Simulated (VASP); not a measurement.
# Rb2VF6 (Fm-3m) in VASP: single point with r2SCAN

Aim: the single point of Rb2VF6 with r2SCAN.

Everything below comes from runs of VASP 6.6.1. Logs are shortened: lines on timing, memory, paths and dates and some standing lists are left out, and cuts for length are marked.

## Step 1: The cell of the first run

Symmetry: Fm-3m, No. 225, cubic system. The conventional cell has a = 8.506 Å, b = 8.506 Å, c = 8.506 Å, α = 90.00°, β = 90.00°, γ = 90.00°. Within 4.0 Å of Rb (site symmetry -43m) lie 12 F at 3.02 Å and 4 V at 3.68 Å. Within 2.4 Å of V (site symmetry m-3m) lie 6 F at 1.84 Å. F (site symmetry 4mm) has 1 V at 1.84 Å within 2.4 Å.

## Step 2: Single point, r2SCAN

The input, POSCAR:

```
Rb2VF6
1.0
    0.0000000000      4.2530525931      4.2530525931
    4.2530525931      0.0000000000      4.2530525931
    4.2530525931      4.2530525931      0.0000000000
Rb V F
2 1 6
Direct
    0.2500000000      0.2500000000      0.2500000000
    0.7500000000      0.7500000000      0.7500000000
    0.0000000000      0.0000000000      0.0000000000
    0.7832351470      0.2167648530      0.2167648530
    0.2167648530      0.7832351470      0.2167648530
    0.2167648530      0.7832351470      0.7832351470
    0.7832351470      0.2167648530      0.7832351470
    0.2167648530      0.2167648530      0.7832351470
    0.7832351470      0.7832351470      0.2167648530
```

The input, INCAR.step1:

```
  ALGO = Normal
  EDIFF = 1E-4
  ENCUT = 520
  GGA = PE
  ISMEAR = 1
  LASPH = T
  LCHARG = F
  LREAL = F
  LWAVE = T
  NBANDS = 46
  NELM = 80
  PREC = Accurate
  SIGMA = 0.0292
```

The input, INCAR.step2:

```
  ALGO = Normal
  EDIFF = 1E-6
  ENCUT = 520
  ISIF = 2
  ISMEAR = 1
  ISTART = 1
  LASPH = T
  LCHARG = F
  LMIXTAU = T
  LREAL = F
  LWAVE = F
  METAGGA = R2SCAN
  NBANDS = 46
  NELM = 80
  PREC = Accurate
  SIGMA = 0.0292
```

The input, KPOINTS:

```
k-points
0
Gamma
  6 6 6
```

Potentials or basis: VASP PAW PBE potentials, release 64 (Rb_sv, V_sv, F).

Started as:

```sh
> cat potpaw_PBE.64/Rb_sv/POTCAR potpaw_PBE.64/V_sv/POTCAR potpaw_PBE.64/F/POTCAR > POTCAR
> cp INCAR.step1 INCAR
> mpirun -np 1 vasp_std > vasp.out
> cp INCAR.step2 INCAR
> mpirun -np 1 vasp_std > vasp.out
```

OUTCAR:

```text
EDIFF = 1E-6
   ENCUT = 520
   ISIF = 2
   ISMEAR = 1
   ISTART = 1
   LASPH = T
   LREAL = F
   METAGGA = R2SCAN
   NELM = 80
   PREC = Accurate

 ion  position               nearest neighbor table
   1  0.250  0.250  0.250-   4 3.02   7 3.02   9 3.02   5 3.02   6 3.02   9 3.02   6 3.02   7 3.02
                             8 3.02   4 3.02   5 3.02   8 3.02   3 3.68   3 3.68   3 3.68   3 3.68
   2  0.750  0.750  0.750-   6 3.02   7 3.02   9 3.02   4 3.02   5 3.02   9 3.02   4 3.02   7 3.02
                             8 3.02   5 3.02   6 3.02   8 3.02   3 3.68   3 3.68   3 3.68   3 3.68
   3  0.000  0.000  0.000-   4 1.84   5 1.84   6 1.84   7 1.84   8 1.84   9 1.84   2 3.68   2 3.68
                             1 3.68   2 3.68   2 3.68   1 3.68   1 3.68   1 3.68
   4  0.783  0.217  0.217-   3 1.84   2 3.02   1 3.02   2 3.02   1 3.02
   5  0.217  0.783  0.217-   3 1.84   2 3.02   1 3.02   2 3.02   1 3.02
   6  0.217  0.783  0.783-   3 1.84   2 3.02   2 3.02   1 3.02   1 3.02
   7  0.783  0.217  0.783-   3 1.84   2 3.02   2 3.02   1 3.02   1 3.02
   8  0.217  0.217  0.783-   3 1.84   2 3.02   1 3.02   2 3.02   1 3.02
   9  0.783  0.783  0.217-   3 1.84   2 3.02   2 3.02   1 3.02   1 3.02

  LATTYP: Found a face centered cubic cell.
 ALAT       =     8.5061051862

  Lattice vectors:

 A1 = (   0.0000000000,   4.2530525931,   4.2530525931)
 A2 = (   4.2530525931,   0.0000000000,   4.2530525931)
 A3 = (   4.2530525931,   4.2530525931,   0.0000000000)

Analysis of symmetry for initial positions (statically):
=====================================================================
 Subroutine PRICEL returns:
 Original cell was already a primitive cell.

 Routine SETGRP: Setting up the symmetry group for a
 face centered cubic supercell.

 Subroutine GETGRP returns: Found 48 space group operations
 (whereof 48 operations were pure point group operations)
 out of a pool of 48 trial point group operations.

The static configuration has the point symmetry O_h .

Analysis of symmetry for dynamics (positions and initial velocities):
=====================================================================
 Subroutine PRICEL returns:
 Original cell was already a primitive cell.

 Routine SETGRP: Setting up the symmetry group for a
 face centered cubic supercell.

 Subroutine GETGRP returns: Found 48 space group operations
 (whereof 48 operations were pure point group operations)
 out of a pool of 48 trial point group operations.

The dynamic configuration has the point symmetry O_h .

 Subroutine INISYM returns: Found 48 space group operations
 (whereof 48 operations are pure point group operations),
 and found     1 'primitive' translations

----------------------------------------------------------------------------------------

                                     Primitive cell

  volume of cell :     153.8623

  direct lattice vectors                    reciprocal lattice vectors
     0.000000000  4.253052593  4.253052593    -0.117562619  0.117562619  0.117562619
     4.253052593  0.000000000  4.253052593     0.117562619 -0.117562619  0.117562619
     4.253052593  4.253052593  0.000000000     0.117562619  0.117562619 -0.117562619

  length of vectors
     6.014724659  6.014724659  6.014724659     0.203624429  0.203624429  0.203624429

  position of ions in fractional coordinates (direct lattice)
     0.250000000  0.250000000  0.250000000
     0.750000000  0.750000000  0.750000000
     0.000000000  0.000000000  0.000000000
     0.783235147  0.216764853  0.216764853
     0.216764853  0.783235147  0.216764853
     0.216764853  0.783235147  0.783235147
     0.783235147  0.216764853  0.783235147
     0.216764853  0.216764853  0.783235147
     0.783235147  0.783235147  0.216764853

  ion indices of the primitive-cell ions
   primitive index   ion index
                 1           1
                 2           2
                 3           3
                 4           4
                 5           5
                 6           6
                 7           7
                 8           8
                 9           9

----------------------------------------------------------------------------------------

 KPOINTS: k-points

Automatic generation of k-mesh.
 Grid dimensions read from file:
 generate k-points for:    6    6    6

 Generating k-lattice:

  Cartesian coordinates                     Fractional coordinates (reciprocal lattice)
    -0.019593770  0.019593770  0.019593770     0.166666667  0.000000000  0.000000000
     0.019593770 -0.019593770  0.019593770     0.000000000  0.166666667  0.000000000
     0.019593770  0.019593770 -0.019593770     0.000000000  0.000000000  0.166666667

  Length of vectors
     0.033937405  0.033937405  0.033937405

  Shift w.r.t. Gamma in fractional coordinates (k-lattice)
     0.000000000  0.000000000  0.000000000

 Subroutine IBZKPT returns following result:
 ===========================================

 Found     16 irreducible k-points:

 Following reciprocal coordinates:
            Coordinates               Weight
  0.000000  0.000000  0.000000      1.000000
  0.166667  0.000000  0.000000      8.000000
  0.333333  0.000000  0.000000      8.000000
  0.500000  0.000000  0.000000      4.000000
  0.166667  0.166667  0.000000      6.000000
  0.333333  0.166667  0.000000     24.000000
[... 8 lines left out ...]
 -0.333333  0.333333  0.166667     24.000000
 -0.333333  0.500000  0.166667     12.000000
   k-points           NKPTS =     16   k-points in BZ     NKDIM =     16   number of bands    NBANDS=     46
   number of dos      NEDOS =    301   number of ions     NIONS =      9
   total plane-waves  NPLWV = 110592
   dimension x,y,z NGX =    48 NGY =   48 NGZ =   48
   dimension x,y,z NGXF=    96 NGYF=   96 NGZF=   96
   ions per type =               2   1   6
   NGX,Y,Z   is equivalent  to a cutoff of  13.27, 13.27, 13.27 a.u.
   NGXF,Y,Z  is equivalent  to a cutoff of  26.53, 26.53, 26.53 a.u.
 SYSTEM =  unknown system
   PREC   = accura    normal or accurate (medium, high low for compatibility)
   ISTART =      1    job   : 0-new  1-cont  2-samecut
   ICHARG =      0    charge: 1-file 2-atom 10-const
   ISPIN  =      1    spin polarized calculation?
   LNONCOLLINEAR =      F non collinear calculations
   LSORBIT =      F    spin-orbit coupling
   LASPH  =      T    aspherical Exc in radial PAW
   ENCUT  =  520.0 eV  38.22 Ry    6.18 a.u.  11.18 11.18 11.18*2*pi/ulx,y,z
   NELM   =     80;   NELMIN=  2; NELMDL=  0     # of ELM steps
   EDIFF  = 0.1E-05   stopping-criterion for ELM
   LREAL  =      F    real-space projection
   EDIFFG = 0.1E-04   stopping-criterion for IOM
   NSW    =      0    number of steps for IOM
   IBRION =     -1    ionic relax: 0-MD 1-quasi-New 2-CG
   NFREE  =      0    steps in history (QN), initial steepest desc. (CG)
   ISIF   =      2    stress and relaxation
   ISYM   =      2    0-nonsym 1-usesym 2-fastsym
   POTIM  = 0.5000    time-step for ionic-motion
   TEBEG  =    0.0;   TEEND  =   0.0 temperature during run
   PSTRESS=    0.0 pullay stress
   NELECT =      73.0000    total number of electrons
   NUPDOWN=      -1.0000    fix difference up-down
   EMIN   =  10.00;   EMAX   =-10.00  energy-range for DOS
   EFERMI =   0.00;   METHOD = LEGACY
   ISMEAR =     1;   SIGMA  =   0.03  broadening in eV -4-tet -1-fermi 0-gaus
   EFERMI_NEDOS =   21; number of points for ismear=-14 and -15
   IALGO  =     38    algorithm
   IMIX   =      4    mixing-type and parameters
     AMIX     =   0.40;   BMIX     =  1.00
     AMIX_MAG =   1.60;   BMIX_MAG =  1.00
  volume/ion in A,a.u.               =      17.10       115.37
  Fermi-wavevector in a.u.,A,eV,Ry     =   1.276846  2.412888 22.182048  1.630335
  Thomas-Fermi vector in A             =   2.409479
   LORBIT       =      0    0 simple, 1 ext, 2 COOP (PROOUT), +10 PAW based schemes
   METAGGA = R2SCAN    functional components
   LHFCALC =     F    Hartree Fock is set to
   AEXX    =    0.0000 exact exchange contribution
   IVDW    =     0    specifies the selected vdW correction
   LEPSILON=     F    determine dielectric tensor
   LRPA    =     F    only Hartree local field effects (RPA)
 non-spin polarized calculation
 Methfessel and Paxton  Order N= 1 SIGMA  =   0.03
  energy-cutoff  :      520.00
  volume of cell :      153.86
 maximum number of plane-waves:      4184
 NGX is ok and might be reduce to    48
   NGX = 23   NGY = 23   NGZ = 23

 number of electron      73.0000010 magnetization

 Free energy of the ion-electron system (eV)
  ---------------------------------------------------
  ext. energy  EPLUGINS =         0.00000000
  ---------------------------------------------------
  free energy    TOTEN  =       -88.77693139 eV

  energy without entropy =      -88.77592251  energy(sigma->0) =      -88.77659510

 E-fermi :   1.1743     XC(G=0):  -9.1392

 val. band max:        1.1693892915   @ k =   0.5000   0.3333   0.1667
 cond. band min:       1.1755645761   @ k =   0.0000   0.0000   0.0000
 fundamental gap:      0.0061752845
 Fermi energy:         1.1743067361

 k-point     1 :       0.0000    0.0000    0.0000
  band No.  band energies     occupation
      1     -68.2994      2.00000
      2     -41.0517      2.00000
      3     -41.0517      2.00000
      4     -41.0517      2.00000
      5     -26.2185      2.00000
      6     -26.0947      2.00000
[... 38 lines left out ...]
     45       8.3070      0.00000
     46       8.3071      0.00000

 k-point     2 :       0.1667    0.0000    0.0000
  band No.  band energies     occupation
      1     -68.2994      2.00000
      2     -41.0517      2.00000
      3     -41.0517      2.00000
      4     -41.0517      2.00000
      5     -26.2044      2.00000
      6     -26.0979      2.00000
[... 678 lines left out ...]
 k-point    16 :      -0.3333    0.5000    0.1667
  band No.  band energies     occupation
      1     -68.2994      2.00000
      2     -41.0517      2.00000
      3     -41.0517      2.00000
      4     -41.0517      2.00000
      5     -26.1341      2.00000
      6     -26.1177      2.00000
[... 38 lines left out ...]
     45       8.4079      0.00000
     46       8.8221      0.00000

------------------------ aborting loop because EDIFF is reached ----------------------------------------

  FORCE on cell =-STRESS in cart. coord.  units (eV):
  Direction    XX          YY          ZZ          XY          YZ          ZX
  --------------------------------------------------------------------------------------
  -------------------------------------------------------------------------------------
  Total        0.3998563      0.3998563      0.3998563      0.0000000     -0.0000000      0.0000000
  in kB        4.1637274      4.1637274      4.1637274      0.0000000     -0.0000000      0.0000000
  external PRESSURE =       4.1637274 kB  Pullay stress =       0.0000000 kB

 VOLUME and BASIS-vectors are now :
 -----------------------------------------------------------------------------
  energy-cutoff  :      520.00
  volume of cell :      153.86
      direct lattice vectors                 reciprocal lattice vectors
     0.000000000  4.253052593  4.253052593    -0.117562619  0.117562619  0.117562619
     4.253052593  0.000000000  4.253052593     0.117562619 -0.117562619  0.117562619
     4.253052593  4.253052593  0.000000000     0.117562619  0.117562619 -0.117562619

 POSITION                                       TOTAL-FORCE (eV/Angst)
 -----------------------------------------------------------------------------------
      2.12653      2.12653      2.12653         0.000000      0.000000     -0.000000
      6.37958      6.37958      6.37958         0.000000     -0.000000     -0.000000
      0.00000      0.00000      0.00000        -0.000000      0.000000     -0.000000
      1.84382      4.25305      4.25305         0.156794      0.000000      0.000000
      4.25305      1.84382      4.25305        -0.000000      0.156794      0.000000
      6.66228      4.25305      4.25305        -0.156794      0.000000      0.000000
      4.25305      6.66228      4.25305        -0.000000     -0.156794      0.000000
      4.25305      4.25305      1.84382        -0.000000      0.000000      0.156794
      4.25305      4.25305      6.66228        -0.000000      0.000000     -0.156794
 -----------------------------------------------------------------------------------
    total drift:                               -0.000000      0.000000      0.000000

  FREE ENERGIE OF THE ION-ELECTRON SYSTEM (eV)
  ---------------------------------------------------
  free  energy   TOTEN  =       -88.7769313909 eV

  energy  without entropy=      -88.7759225130  energy(sigma->0) =      -88.77659510
```

It took 5.1 min on 1 thread of Intel Xeon 6975P-C (Granite Rapids), shared host; peak memory 0.41 GiB.

What came out:

- Free energy: -88.7769 eV
- Pressure: 0.4 GPa
- Largest force: 0.157 eV/Å
- Band gap on the k mesh: zero (an odd number of electrons rules out a gap without spin polarisation)

Forces on the atoms (eV/Å):
```
Rb   0.000  0.000  0.000
Rb   0.000  0.000  0.000
V    0.000  0.000  0.000
F    0.157  0.000  0.000
F    0.000  0.157  0.000
F   -0.157  0.000  0.000
F    0.000 -0.157  0.000
F    0.000  0.000  0.157
F    0.000  0.000 -0.157
```

Caveat: the PAW data sets were made with another functional, which shifts forces and pressure a little; an odd number of electrons without spin polarisation forces a metal; a magnetic or distorted state may lie lower; the run has no spin polarisation; semilocal functionals often make such compounds metallic where correlation or magnetic order opens a gap, which also shifts bond lengths.
